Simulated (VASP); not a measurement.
Entries from a set of simulations; values are calculated unless marked as measured.

## 2H-MoSSe monolayer: relaxation and electronic structure

The cell holds 3 atoms: 1 Se, 1 Mo and 1 S. Its edges and angles: a = 3.215 Å, b = 3.215 Å, c = 21.393 Å, α = 90.0°, β = 90.0°, γ = 120.0°. Vacuum lies along c.

```yaml
method: PBE with D3(BJ), no spin polarisation; plane waves and PAW (Se, Mo, S) (and 1 further level or step)
program: VASP 6.6.1
settings_of_one_run: PAW datasets (Se, Mo, S), PAW release PBE 64, 12×12×1 k-mesh, ENCUT 400 eV, ISMEAR -1, SIGMA 0.05 eV
notes: Values taken over the cell’s volume include its vacuum. Semilocal band edges put the ionisation potential too low and the gap too small.
ionisation_potential_of_the_clean_slab: 5.99 eV
polarisability_per_area_of_the_slab_or_monolayer: 0.426 Å
```

The ionisation potential is 5.99 eV at the upper face and 5.23 eV at the lower. The atom that ends on top (S) moved inwards by 0.07 Å, counted from the mean of all atoms.

Wall times in the study that this comes from, which may hold more runs than are used here (VASP, PBE+D3(BJ), MoSeS, 3 atoms), all on 2 MPI ranks of AMD EPYC 9R14 (Zen 4), shared host:

| run | k-mesh | cutoff | runs | wall time |
| --- | --- | --- | --- | --- |
| cell relaxation | 12×12×1 | 400 eV | 1 | 32 s |
| SCF and DOS | 12×12×1 | 340 eV | 1 | 12 s |
| SCF | 12×12×1 | 340 eV | 2 | 8.6 to 9 s each |
| SCF (altered settings) | 1×1×1 | 340 eV | 1 | 3 s |

[Lines on the potential files, build, host, timing and source positions are cut from VASP's logs without a mark.]

[Logs are printed without paths, hosts, clocks, repeated set-up lines and the standing remarks that a program may print on its own settings, such as how far it seeks lower states.]

[Hosts, paths, dates, database ids (printed as entryN), source tags and the programs' standing remarks are cut or masked in the printed files.]

[Runs that stopped without an error message from VASP are left out.]

[In band tables of VASP the shares of atoms and orbitals are scaled to a sum of 1 inside the atoms' spheres.]
